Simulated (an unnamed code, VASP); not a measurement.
# Cross-check of MoSeS (MoSSe monolayer) between VASP and the unnamed code

One calculation is typed for both programs; each brings its own data sets and cutoff. How far apart do they land?

Method: plane waves, with VASP 6.6.1 beside it; band structure at PBE and single point at PBE, in the unnamed code.

### Step 1. The structure

The cell holds 3 atoms: 1 Mo, 1 S and 1 Se. Cell: a = 3.252 Å, b = 3.252 Å, c = 11.000 Å, α = 90.0°, β = 90.0°, γ = 120.0°. Vacuum lies along c.

Coordinates:

```
Mo S Se
1.0
     3.25250    0.00000    0.00000
    -1.62625    2.81675    0.00000
     0.00000    0.00000   11.00000
Mo S Se
1 1 1
Direct
  0.33333 0.66667 0.50544
  0.66667 0.33333 0.64425
  0.66667 0.33333 0.35032
```

### Step 2. VASP: band structure, PBE

The same path points are solved in both programs, so levels can be compared one by one.

Lines of VASP's logs that name or quote its potential files are left out.

File INCAR:

```
SYSTEM = MoSeS
PREC = Accurate
ENCUT = 370
EDIFF = 1E-08
NELM = 100
ISMEAR = 0
SIGMA = 0.01
LREAL = .FALSE.
ALGO = Normal
GGA = PE
NBANDS = 19
LASPH = .TRUE.
LORBIT = 11
LWAVE = .TRUE.
LCHARG = .FALSE.
KPAR = 8
```

File POSCAR:

```
MoSeS
1.0
    3.2525000000      0.0000000000      0.0000000000
   -1.6262500000      2.8167476258      0.0000000000
    0.0000000000      0.0000000000     11.0000000000
Mo S Se
1 1 1
Direct
    0.3333333333      0.6666666667      0.5054386355
    0.6666666667      0.3333333333      0.6442457864
    0.6666666667      0.3333333333      0.3503155781
```

File KPOINTS:

```
Automatic mesh
0
Gamma
9 9 1
0 0 0
```

File KPOINTS_OPT:

```
Line mode
12
Line-mode
Reciprocal
  0.00000000   0.00000000   0.00000000 GAMMA
  0.50000000   0.00000000   0.00000000 M

  0.50000000   0.00000000   0.00000000 M
  0.33333333   0.33333333   0.00000000 K

  0.33333333   0.33333333   0.00000000 K
  0.00000000   0.00000000   0.00000000 GAMMA

  0.00000000   0.00000000   0.00000000 GAMMA
  0.00000000   0.00000000   0.50000000 A

  0.00000000   0.00000000   0.50000000 A
  0.50000000   0.00000000   0.50000000 L

  0.50000000   0.00000000   0.50000000 L
  0.33333333   0.33333333   0.50000000 H

  0.33333333   0.33333333   0.50000000 H
  0.00000000   0.00000000   0.50000000 A

  0.50000000   0.00000000   0.50000000 L
  0.50000000   0.00000000   0.00000000 M

  0.33333333   0.33333333   0.00000000 K
  0.33333333   0.33333333   0.50000000 H
```

Potentials, in the order of the species: Mo_sv_GW, S_GW and Se_GW (PBE family, release 64).

Run with:

```console
$ mpirun -np 8 vasp_std
```

Numbers of over 12 decimals in the logs are rounded to 6 here.

The program printed:

```text
[banner, memory and clock lines left out]
running    8 mpi-ranks, on    1 nodes
 distrk:  each k-point on    1 cores,    8 groups
 distr:  one band on    1 cores,    1 groups

 POSCAR found type information on POSCAR MoS Se
 POSCAR found :  3 types and       3 ions
|                                                                             |
|           W    W    AA    RRRRR   N    N  II  N    N   GGGG   !!!           |
|           W    W   A  A   R    R  NN   N  II  NN   N  G    G  !!!           |
|           W    W  A    A  R    R  N N  N  II  N N  N  G       !!!           |
|           W WW W  AAAAAA  RRRRR   N  N N  II  N  N N  G  GGG   !            |
|           WW  WW  A    A  R   R   N   NN  II  N   NN  G    G                |
|           W    W  A    A  R    R  N    N  II  N    N   GGGG   !!!           |
|                                                                             |
|     For optimal performance we recommend to set                             |
|       NCORE = 2 up to number-of-cores-per-socket                            |
|     NCORE specifies how many cores store one orbital (NPAR=cpu/NCORE).      |
|     This setting can greatly improve the performance of VASP for DFT.       |
|     The default, NCORE=1 might be grossly inefficient on modern             |
|     multi-core architectures or massively parallel machines. Do your        |
|     Unfortunately you need to use the default for GW and RPA                |
|     calculations (for HF NCORE is supported but not extensively tested      |
|     yet).                                                                   |
|                                                                             |

 LDA part: xc-table for (Slater+PW92), standard interpolation
 POSCAR, INCAR and KPOINTS ok, starting setup
 FFT: planning ... GRIDC
 FFT: planning ... GRID_SOFT
 FFT: planning ... GRID
 WAVECAR not read
 entering main loop
       N       E                     dE             d eps       ncg     rms          rms(c)
DAV:   1     0.163005205633E+03    0.16301E+03   -0.11836E+04   544   0.931E+02
DAV:   2    -0.952758175926E+01   -0.17253E+03   -0.16731E+03   648   0.347E+02
DAV:   3    -0.244249231118E+02   -0.14897E+02   -0.14796E+02   696   0.959E+01
DAV:   4    -0.249798123450E+02   -0.55489E+00   -0.55394E+00   816   0.198E+01
DAV:   5    -0.249845489675E+02   -0.47366E-02   -0.47349E-02   677   0.140E+00    0.100E+01
DAV:   6    -0.225620552127E+02    0.24225E+01   -0.30025E+01   746   0.388E+01    0.562E+00
DAV:   7    -0.217138812055E+02    0.84817E+00   -0.71605E+00   751   0.192E+01    0.269E+00
DAV:   8    -0.216699437067E+02    0.43937E-01   -0.48759E-01   648   0.537E+00    0.612E-01
DAV:   9    -0.216631648722E+02    0.67788E-02   -0.45728E-02   696   0.184E+00    0.230E-01
DAV:  10    -0.216619718071E+02    0.11931E-02   -0.59261E-03   709   0.664E-01    0.746E-02
DAV:  11    -0.216616926786E+02    0.27913E-03   -0.96559E-04   640   0.223E-01    0.520E-02
DAV:  12    -0.216615130444E+02    0.17963E-03   -0.10161E-03   671   0.198E-01    0.365E-02
DAV:  13    -0.216615277717E+02   -0.14727E-04   -0.25577E-04   696   0.141E-01    0.182E-02
DAV:  14    -0.216615945025E+02   -0.66731E-04   -0.71453E-05   528   0.479E-02    0.660E-03
DAV:  15    -0.216616100217E+02   -0.15519E-04   -0.11451E-05   486   0.228E-02    0.451E-03
DAV:  16    -0.216616125752E+02   -0.25535E-05   -0.34423E-06   625   0.128E-02    0.117E-03
DAV:  17    -0.216616137281E+02   -0.11530E-05   -0.63765E-07   607   0.553E-03    0.909E-04
DAV:  18    -0.216616137762E+02   -0.48085E-07   -0.17105E-07   625   0.349E-03    0.354E-04
DAV:  19    -0.216616137630E+02    0.13173E-07   -0.14757E-08   455   0.895E-04    0.122E-04
DAV:  20    -0.216616137689E+02   -0.58481E-08   -0.31856E-09   377   0.465E-04
   1 F= -.21661614E+02 E0= -.21661614E+02  d E =-.499724E-31
 Start KPOINTS_OPT (optional k-point list driver)
k-point batch [1-12\108]
       N       E                     dE             ncg
DAV:   1    -0.243274108565E+04   -0.70228E+04      560
DAV:   2    -0.446096117710E+04   -0.20282E+04      672
DAV:   3    -0.464657699596E+04   -0.18562E+03      672
DAV:   4    -0.465370483954E+04   -0.71278E+01      808
DAV:   5    -0.465375066490E+04   -0.45825E-01      664
DAV:   6    -0.465375151522E+04   -0.85032E-03      768
DAV:   7    -0.465375152818E+04   -0.12956E-04      728
DAV:   8    -0.465375152843E+04   -0.25454E-06      744
DAV:   9    -0.465375152844E+04   -0.51450E-08      584
[...]
k-point batch [97-108\108]
       N       E                     dE             ncg
DAV:   1    -0.256255725642E+04   -0.13584E+05      560
DAV:   2    -0.455167071528E+04   -0.19891E+04      690
DAV:   3    -0.471508514383E+04   -0.16341E+03      728
DAV:   4    -0.472065841635E+04   -0.55733E+01      768
DAV:   5    -0.472070696325E+04   -0.48547E-01      686
DAV:   6    -0.472070737093E+04   -0.40769E-03      704
DAV:   7    -0.472070738174E+04   -0.10806E-04      742
DAV:   8    -0.472070738207E+04   -0.32693E-06      728
DAV:   9    -0.472070738207E+04   -0.72305E-08      569
 writing wavefunctions
```

OUTCAR, selected parts (step 2):

```text
ion  position               nearest neighbor table
   1  0.333  0.667  0.505-   2 2.42   2 2.42   2 2.42   3 2.54   3 2.54   3 2.54
   2  0.667  0.333  0.644-   1 2.42   1 2.42   1 2.42
   3  0.667  0.333  0.350-   1 2.54   1 2.54   1 2.54

  LATTYP: Found a hexagonal cell.
 ALAT       =     3.2525000000
 C/A-ratio  =     3.3820138355

 Subroutine GETGRP returns: Found  6 space group operations
 (whereof  6 operations were pure point group operations)

The static configuration has the point symmetry C_3v.

 Found     12 irreducible k-points:

   k-points           NKPTS =     12   k-points in BZ     NKDIM =     12   number of bands    NBANDS=     19

   dimension x,y,z NGX =    20 NGY =   20 NGZ =   70
   dimension x,y,z NGXF=    40 NGYF=   40 NGZF=  140

   ENCUT  =  370.0 eV  27.19 Ry    5.21 a.u.   5.10  5.10 17.25*2*pi/ulx,y,z

   NELECT =      26.0000    total number of electrons

 k-points in reciprocal lattice and weights: Automatic mesh
   0.00000000  0.00000000  0.00000000       0.012
   0.11111111  0.00000000  0.00000000       0.074
   0.22222222 -0.00000000  0.00000000       0.074
   0.33333333  0.00000000  0.00000000       0.074
   0.44444444 -0.00000000  0.00000000       0.074
   0.11111111  0.11111111  0.00000000       0.074
   0.22222222  0.11111111  0.00000000       0.148
   0.33333333  0.11111111  0.00000000       0.148
   0.44444444  0.11111111  0.00000000       0.074
   0.22222222  0.22222222  0.00000000       0.074
   0.33333333  0.22222222  0.00000000       0.148
   0.33333333  0.33333333  0.00000000       0.025

 average (electrostatic) potential at core
       1-105.6032       2 -93.3602       3 -56.9376

 E-fermi :   1.2308

 k-point     1 :       0.0000    0.0000    0.0000
  band No.  band energies     occupation
    ...
      9      -1.2985      2.00000
     10      -0.7137      2.00000
     11      -0.0328      2.00000
     12      -0.0328      2.00000
     13       1.1517      2.00000
     14       3.9553      0.00000
     15       3.9553      0.00000
     16       4.2849      0.00000
     17       4.2849      0.00000
     18       5.8518      0.00000
    ...

 k-point     2 :       0.1111    0.0000    0.0000
  band No.  band energies     occupation
    ...
      9      -1.1734      2.00000
     10      -1.0959      2.00000
     11      -0.2473      2.00000
     12       0.0917      2.00000
     13       1.0747      2.00000
     14       3.6247      0.00000
     15       3.7684      0.00000
     16       4.0015      0.00000
     17       4.2804      0.00000
     18       6.1874      0.00000
    ...

 k-point     3 :       0.2222   -0.0000    0.0000
  band No.  band energies     occupation
    ...
      9      -1.9278      2.00000
     10      -1.1446      2.00000
     11      -0.3602      2.00000
     12      -0.1261      2.00000
     13       0.6559      2.00000
     14       3.1016      0.00000
     15       3.5816      0.00000
     16       3.8487      0.00000
     17       4.7625      0.00000
     18       6.8298      0.00000
    ...

  Total       -0.0850937     -0.0850937     -0.0459630      0.0000000      0.0000000      0.0000000
  in kB       -1.3528506     -1.3528506     -0.7307374      0.0000000      0.0000000      0.0000000
  external PRESSURE =      -1.1454795 kB  Pullay stress =       0.0000000 kB

  energy-cutoff  :      370.00
  volume of cell :      100.78
      direct lattice vectors                 reciprocal lattice vectors
     3.252500000  0.000000000  0.000000000     0.307455803  0.177509691  0.000000000
    -1.626250000  2.816747626  0.000000000     0.000000000  0.355019382  0.000000000
     0.000000000  0.000000000 11.000000000     0.000000000  0.000000000  0.090909091

 POSITION                                       TOTAL-FORCE (eV/Angst)
 -----------------------------------------------------------------------------------
     -0.00000      1.87783      5.55982         0.000000     -0.000000     -0.035862
      1.62625      0.93892      7.08670        -0.000000      0.000000      0.029278
      1.62625      0.93892      3.85347        -0.000000      0.000000      0.006584
 -----------------------------------------------------------------------------------
    total drift:                                0.000001     -0.000000      0.000182

  FREE ENERGIE OF THE ION-ELECTRON SYSTEM (eV)
  ---------------------------------------------------
  free  energy   TOTEN  =       -21.6616137689 eV

  energy  without entropy=      -21.6616137689  energy(sigma->0) =      -21.66161377

 total charge
# of ion       s       p       d       f       tot
--------------------------------------------------
    1        2.102   6.029   3.052   0.024  11.206
    2        1.349   2.299   0.066   0.000   3.714
    3        1.472   2.287   0.062   0.000   3.821
--------------------------------------------------
tot          4.923  10.615   3.180   0.024  18.741

[... 3 further parts left out ...]
```

This run has no spin polarisation, so a moment on Mo, if there is one, isn't seen.

### Step 3. The unnamed code: band structure, PBE

The unnamed code runs on its default PAW (the set named soft_2) files.

The same cell, functional, mesh and smearing now go to the unnamed code, which takes its cutoff from its data sets.

File input.yaml:

```yaml
crystal:
  lattice:
    - [3.2525, 0.0, 0.0]
    - [-1.62625, 2.8167476258, 0.0]
    - [0.0, 0.0, 11.0]
  atoms:
    - { symbol: Mo, position: [0.3333333333, 0.6666666667, 0.5054386355] }
    - { symbol: S, position: [0.6666666667, 0.3333333333, 0.6442457864] }
    - { symbol: Se, position: [0.6666666667, 0.3333333333, 0.3503155781] }
hamiltonian:
  xc: pbe
  pseudopotentials: { kind: paw }
kpoints:
  mp_grid: { grid: [9, 9, 1] }
  band_path:
    path:
      - [0.0, 0.0, 0.0]
      - [0.13636, 0.0, 0.0]
      - [0.31818, 0.0, 0.0]
      - [0.5, 0.0, 0.0]
      - [0.4697, 0.06061, 0.0]
      - [0.40909, 0.18182, 0.0]
      - [0.34848, 0.30303, 0.0]
      - [0.30303, 0.30303, 0.0]
      - [0.18182, 0.18182, 0.0]
      - [0.06061, 0.06061, 0.0]
      - [0.0, 0.0, 0.0]
      - [0.0, 0.0, 0.18182]
      - [0.0, 0.0, 0.36364]
      - [0.0, 0.0, 0.5]
      - [0.13636, 0.0, 0.5]
      - [0.31818, 0.0, 0.5]
      - [0.5, 0.0, 0.5]
      - [0.4697, 0.06061, 0.5]
      - [0.40909, 0.18182, 0.5]
      - [0.34848, 0.30303, 0.5]
      - [0.30303, 0.30303, 0.5]
      - [0.18182, 0.18182, 0.5]
      - [0.06061, 0.06061, 0.5]
      - [0.5, 0.0, 0.5]
      - [0.5, 0.0, 0.31818]
      - [0.5, 0.0, 0.13636]
      - [0.5, 0.0, 0.0]
      - [0.33333, 0.33333, 0.04545]
      - [0.33333, 0.33333, 0.13636]
      - [0.33333, 0.33333, 0.31818]
      - [0.33333, 0.33333, 0.5]
    npoints: 1
scf:
  occupations: { method: gaussian, width: 0.01 }
  n_extra_bands: 7
output:
  forces: true
  eigenvalues: true
```

Run with:

```console
$ dft run input.yaml --threads 2 --pin off --max-ram 4608MiB --backend cpu --events-out ev --progress --plain --runs-dir out
```

The program printed:

```text
scf.n_extra_bands = 7 over 18 filled bands (N_el = 36.0): the run solves 25 bands
Engine: dft, x86_64-unknown-linux-gnu
Pseudopotentials: kind: paw
Pseudopotential: Mo, paw, valence charge 14, recommended cutoff 420 eV (normal), Mo.paw
Pseudopotential: S, paw, valence charge 6, recommended cutoff 420 eV (normal), S.paw
Pseudopotential: Se, paw, valence charge 16, recommended cutoff 420 eV (normal), Se.paw
Functional definition: PBE
  parameter kappa = 0.804
  parameter beta = 0.066725
  exchange = pbe_x(kappa = kappa, mu = beta*pi^2/3)
  correlation = pbe_c(beta = beta)
Crystal: 3 atoms, lattice volume = 100.776 Å³
Basis set: ecut = 420 eV, 2005 PW (Γ), exchange–correlation on 48×48×150 points (8 copies of the dense FFT grid, shifted against one another)
Bands: 25, of which v1, the nominal top of the filled ones, is band 18 counted from 1 (17 counted from 0)
Symmetry: 6 space group operations
Space group: P3m1 (ITA 156), of the structure as read, at distance tolerance 4.7e-5 Å
k-points: 12 of 81 (time reversal used)
Non-local potential: Mo, projectors of the file, l = 0: 3, l = 1: 2, l = 2: 2, l = 3: 1
Non-local potential: S, projectors of the file, l = 0: 2, l = 1: 2, l = 2: 2
Non-local potential: Se, projectors of the file, l = 0: 2, l = 1: 2, l = 2: 3, l = 3: 1
PAW form: soft (Blöchl's): semilocal exchange-correlation on the pseudo side does not see the compensation charge
PAW one-centre angular grid: Mo, 590 points (default); XC on 64 Gauss nodes
PAW one-centre angular grid: S, 110 points (default); XC on 64 Gauss nodes
PAW one-centre angular grid: Se, 590 points (default); XC on 64 Gauss nodes
Initial density: superposition of atomic densities (neutral atoms: chi_scale 0, normalization atom), corrected by the library's trained network
Initial wavefunctions: pseudopotential atomic-orbital guess
Functional: x = pbe(κ = 0.804, μ = 0.219515), c = pbe(β = 0.066725)
SCF iter   1: F=—  HF=-11329.489533 eV  |F-HF|=—  |Δ(HF+E_count)|=         —  Δρ=3.88e-3  dr2=5.28e-3  ethr=1.77e-3  ⟨swp⟩=7.9  Hψ=1643  notcnv=0
preconditioner: auto → none  [insulator: Δε(μ)=1.569 eV  Ē_g=9.737 eV  σ=0.010 eV  W_gap=1.00  n_scr=14 (ndim 8)  ℏωp=15.7 eV  f_vac=0.427  D(μ)=0.00/eV (n_scr^D=0)  ε∞_Penn≈3.6]
SCF iter   2: F=—  HF=-11329.494212 eV  |F-HF|=—  |Δ(HF+E_count)|=   4.68e-3  Δρ=2.10e-3  dr2=3.66e-3  ethr=1.47e-5  ⟨swp⟩=3.1  Hψ=654  notcnv=0  defer=33
SCF iter   3: F=—  HF=-11329.497061 eV  |F-HF|=—  |Δ(HF+E_count)|=   2.85e-3  Δρ=2.01e-3  dr2=1.24e-2  ethr=1.02e-5  ⟨swp⟩=3.0  Hψ=455  notcnv=0  defer=33  recentre
SCF iter   4: F=—  HF=-11329.495902 eV  |F-HF|=—  |Δ(HF+E_count)|=   1.16e-3  Δρ=5.68e-4  dr2=1.34e-4  ethr=1.02e-5  ⟨swp⟩=2.7  Hψ=414  notcnv=0  defer=33
SCF iter   5: F=—  HF=-11329.496029 eV  |F-HF|=—  |Δ(HF+E_count)|=   1.27e-4  Δρ=1.02e-4  dr2=1.18e-5  ethr=3.74e-7  ⟨swp⟩=2.0  Hψ=393  notcnv=0  defer=33
SCF iter   6: F=—  HF=-11329.496025 eV  |F-HF|=—  |Δ(HF+E_count)|=   4.15e-6  Δρ=9.27e-5  dr2=3.70e-5  ethr=3.27e-8  ⟨swp⟩=2.2  Hψ=387  notcnv=0  defer=33
SCF iter   7: F=—  HF=-11329.496020 eV  |F-HF|=—  |Δ(HF+E_count)|=   4.17e-6  Δρ=2.39e-5  dr2=5.64e-7  ethr=3.27e-8  ⟨swp⟩=2.0  Hψ=338  notcnv=0  defer=33
SCF iter   8: F=-11329.496021 eV  HF=-11329.496021 eV  |F-HF|=1.52e-8  |Δ(HF+E_count)|=   2.88e-7  Δρ=3.96e-6  dr2=7.87e-9  ethr=2.78e-10  ⟨swp⟩=9.8  Hψ=1565  notcnv=0
SCF 1 converged in 8 iterations: F = -11329.496021 eV  dr2 = 7.87e-9
  greatest PAW one-centre occupation: 1.000 electrons in one spin orbital (limit 2), on the Se atom at site 2 (counted from 0), in its partial waves of l = 2
NSCF: frozen V_eff on 31 k-points
SCF converged after 8 iterations
Free energy (F): -11329.496021 eV
Harris-Foulkes:  -11329.496021 eV  (|F-HF|=1.52e-8)
Internal energy: -11329.496021 eV  (E = F + TS)
E sigma→0 (E₀):  -11329.496021 eV
Fermi energy:    4.657746 eV
--- Per-component energies (eV) ---
  E_band       = -753.697947
  E_kinetic    = 666.395655
  E_local      = -11580.140801  (includes V_loc(G=0)·N_el)
  E_nonlocal   = -424.519552
  E_hartree    = 5464.705522
  E_xc         = -385.096710
  E_vxc        = -415.025454  (∫ρ·V_xc dr)
  E_paw        = -5712.758390  (= ΣΔE_a)
  E_vpaw       = 70.181951  (= ΣTr[D̂ρ^β])
  E_aug_tail   = -0.000551  (compensation charges beyond the density's cutoff)
  E_ewald      = 641.918806
  E_smearing   = -0.000000  (= −TS)
  E_closure    = 0.000000  (closes the sum)
  Σ components = -11329.496021   (vs F -11329.496021, Δ=0.00e0)
--- Forces (eV/Å), atoms counted from 1 ---
  atom   1  Mo    -0.00000000    -0.00000000    -0.03905644
  atom   2  S      0.00000000    -0.00000000     0.00394946
  atom   3  Se     0.00000000    -0.00000000     0.03510226
  max |Σ_I F_I| component: 4.72e-6 eV/Å
--- Band table (eV; the first three rows and the last of 12) ---
  k-point 0: bands = [... 14 lower, 2.0103, 2.6945, 2.6945, 3.8768, 6.6826, 6.6826, 7.0068, 7.0068, ... 3 higher]
  k-point 1: bands = [... 14 lower, 1.6310, 2.4802, 2.8164, 3.8000, 6.3496, 6.4951, 6.7269, 7.0043, ... 3 higher]
  k-point 2: bands = [... 14 lower, 1.5823, 2.3674, 2.5967, 3.3820, 5.8268, 6.3062, 6.5761, 7.4871, ... 3 higher]
  k-point 11: bands = [... 14 lower, 0.4401, 1.0138, 1.7977, 3.8754, 5.4387, 6.7234, 7.1787, 8.4679, ... 3 higher]
```

It took 2.7 s on 2 threads of Intel Xeon Platinum 8488C (Sapphire Rapids), shared host; peak memory 0.39 GiB.

Reading the cycles: dr2 is the Hartree energy of the density residual (eV), the measure of convergence; HF is the Harris–Foulkes estimate of the energy, which meets the free energy F at convergence.

### Step 4. Differences

Known differences besides the potentials themselves: the data sets hold 36 valence electrons in the unnamed code (default PAW (the set named soft_2) files) and 26 in VASP; the cutoff is 420 eV in the unnamed code and 370 eV in VASP. Total energies have different zeros and are not compared.

Compared:

```csv
quantity,unnamed code,VASP,difference
gap over the path points (eV),1.552,1.552,0.000
```

Levels at points of the path, from each program's valence-band top (eV; 4 filled, then empty):

```
k (reciprocal lattice)                                 unnamed                                    VASP
     0.000 0.000 0.000  -1.88 -1.19 -1.19 -0.01 2.80 2.80 3.12  -1.88 -1.19 -1.19 -0.01 2.79 2.79 3.12
     0.136 0.000 0.000  -2.29 -1.48 -1.07 -0.14 2.29 2.56 2.76  -2.29 -1.48 -1.07 -0.14 2.29 2.56 2.76
     0.318 0.000 0.000  -2.62 -1.62 -1.17 -0.87 2.03 2.14 3.17  -2.62 -1.62 -1.17 -0.87 2.03 2.14 3.17
     0.500 0.000 0.000  -2.96 -1.86 -0.76 -0.61 2.06 2.48 3.67  -2.96 -1.86 -0.76 -0.61 2.06 2.48 3.67
     0.470 0.061 0.000  -2.98 -1.85 -1.14 -0.43 2.07 2.51 3.73  -2.98 -1.85 -1.14 -0.43 2.07 2.51 3.73
     0.409 0.182 0.000  -3.03 -2.45 -1.88 -0.23 1.91 2.83 3.24  -3.03 -2.45 -1.87 -0.23 1.91 2.83 3.24
     0.348 0.303 0.000  -3.42 -2.89 -2.07 -0.03 1.58 2.85 3.27  -3.42 -2.89 -2.07 -0.03 1.58 2.85 3.27
     0.303 0.303 0.000  -3.40 -2.93 -2.00 -0.09 1.65 2.85 3.19  -3.39 -2.93 -2.00 -0.09 1.65 2.85 3.19
     0.182 0.182 0.000  -3.09 -1.90 -1.20 -0.62 1.73 2.31 2.68  -3.09 -1.90 -1.20 -0.62 1.73 2.31 2.68
     0.061 0.061 0.000  -2.20 -1.43 -1.04 -0.07 2.51 2.61 2.86  -2.20 -1.43 -1.04 -0.07 2.51 2.61 2.86
```

At this near-relaxed geometry the largest component of a force difference is 29 meV/Å. Among the levels compared at these points, filled levels agree within 3 meV and empty ones within 5 meV.

### Step 5. Other set-ups

Further runs change the set-up of one program: the unnamed code's method, potentials or start, or VASP's data sets, cutoff or form of LDA. The table gives the unnamed code less VASP for each quantity, since a change that brings one quantity closer may part another.

| run | r.m.s. force difference (meV/Å) | gap over the path points (eV) |
| --- | --- | --- |
| as above | 13 | 2.0e-4 |
| unnamed code's larger PAW set (cutoff 640 eV) | 12 | 0.0025 |
| norm-conserving potentials (cutoff 1170 eV) | 12 | 0 |

Wall times of the further runs, in the table's order: the unnamed code 5.2 s and the unnamed code 15 s, on 2 threads of Intel Xeon Platinum 8488C (Sapphire Rapids), shared host.

[end of part 1 of 2]

[Lines on the potential files, build, host, timing and source positions are cut from VASP's logs without a mark.]

[Logs are printed without paths, hosts, clocks, repeated set-up lines and the standing remarks that a program may print on its own settings, such as how far it seeks lower states.]

[Hosts, paths, dates, database ids (printed as entryN), source tags and the programs' standing remarks are cut or masked in the printed files.]
